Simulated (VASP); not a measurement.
Method: SCAN meta-GGA, VASP's PBE PAW potentials (set 64) (plane waves; VASP 6.6.1).

VASP input:

**POSCAR**
```
H atom
1.0
 12.0000000000   0.0000000000   0.0000000000
  0.0000000000  12.5000000000   0.0000000000
  0.0000000000   0.0000000000  13.0000000000
H
1
Cart
  0.0000000000   0.0000000000   0.0000000000
```

INCAR:
```
LREAL  =  .FALSE.   # projection in real space or not
PREC  =  Normal
ISMEAR  =  0   # Gaussian
ENCUT  =  520   # plane-wave cut-off (eV)
LASPH  =  .TRUE.
LCHARG  =  .FALSE.
SIGMA  =  0.01   # width (eV)
NUPDOWN  =  1
ALGO  =  All
METAGGA  =  SCAN
ISYM  =  0
MAGMOM  =  1
LWAVE  =  .FALSE.
LMIXTAU  =  .TRUE.
LORBIT  =  10
EDIFF  =  1E-6
SYSTEM  =  H atom
NELM  =  200
ISPIN  =  2   # spin-polarised
```

File KPOINTS:
```
kpoints
0
G
  1 1 1
0 0 0
```

POTCAR, in this order: H (PBE.64 set). Program: vasp_gam. Read from the step before: WAVECAR.

Output of the run:

**OSZICAR**
```
       N       E                     dE             d eps       ncg     rms           ort
SDA:   1    -0.111844038814E+01   -0.11184E+01    0.00000E+00     5   0.108E-01   0.000E+00
CGA:   2    -0.112160357723E+01   -0.31632E-02   -0.31494E-02     5   0.626E-03   0.211E-03
CGA:   3    -0.112186691375E+01   -0.26334E-03   -0.27727E-03     5   0.223E-03  -0.178E-04
CGA:   4    -0.112197452841E+01   -0.10761E-03   -0.10417E-03     5   0.309E-04   0.883E-05
CGA:   5    -0.112198616768E+01   -0.11639E-04   -0.11526E-04     5   0.293E-05   0.131E-05
SDA:   6    -0.112198702476E+01   -0.85708E-06   -0.84795E-06     5   0.552E-06   0.112E-05
   1 F= -.11219870E+01 E0= -.11219870E+01  d E =-.654891E-15  mag=     1.0000
```

OUTCAR:
```
------------------------ aborting loop because EDIFF is reached ----------------------------------------
  FORCE on cell =-STRESS in cart. coord.  units (eV):
  Direction    XX          YY          ZZ          XY          YZ          ZX
  --------------------------------------------------------------------------------------
  Total       -0.0113787     -0.0116411     -0.0112195      0.0000019      0.0000276      0.0000099
  in kB       -0.0093491     -0.0095646     -0.0092182      0.0000016      0.0000227      0.0000081
  external PRESSURE =      -0.0093773 kB  Pullay stress =       0.0000000 kB
  volume of cell :     1950.00
      direct lattice vectors                 reciprocal lattice vectors
    12.000000000  0.000000000  0.000000000     0.083333333  0.000000000  0.000000000
     0.000000000 12.500000000  0.000000000     0.000000000  0.080000000  0.000000000
     0.000000000  0.000000000 13.000000000     0.000000000  0.000000000  0.076923077
 POSITION                                       TOTAL-FORCE (eV/Angst)
 -----------------------------------------------------------------------------------
      0.00000      0.00000      0.00000        -0.000000      0.000000      0.000000
 -----------------------------------------------------------------------------------
    total drift:                               -0.000000      0.000000      0.000000
  FREE ENERGIE OF THE ION-ELECTRON SYSTEM (eV)
  ---------------------------------------------------
  free  energy   TOTEN  =        -1.1219870248 eV

  energy  without entropy=       -1.1219870248  energy(sigma->0) =       -1.12198702

 total charge

# of ion       s       p       d       tot
------------------------------------------
    1        0.383   0.000   0.000   0.383

 magnetization (x)

# of ion       s       p       d       tot
------------------------------------------
    1        0.383   0.000   0.000   0.383
```
(Selected blocks of OUTCAR.)

The one electron fills the 1s level with a moment of 1 μB, which is the atom's ground state.

The cell is a free atom in a box.
